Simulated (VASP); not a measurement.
AlSb (zinc blende): the LDA highest Γ mode (no LO-TO splitting) against the volume, with the cell scaled uniformly; LDA's own equilibrium is at 28.659 Å³/atom. VASP (PAW), 400 eV cut-off, 12×12×12 Γ-centred mesh, Gaussian smearing of 0.010 eV, potentials Al Sb.  Fit ln ω as a straight line in ln V.

```tsv
V (Å³/atom)	ln(ω/cm⁻¹)
26.08	5.8646
26.939	5.8282
27.799	5.7926
28.659	5.7577
29.519	5.7237
30.378	5.6902
```

Task: Fit the rows as the text says and predict the value at 25.22.

Result: The slope is -1.14, a mode Grüneisen parameter of 1.14. The line misses the rows by up to 0.0006 and gives 5.9034 at 25.22. The run gave 5.9018, -0.0016 from the line.

Left out are failed runs and those whose mesh is unfit for this quantity.

The compound is AlSb in the zinc blende structure.
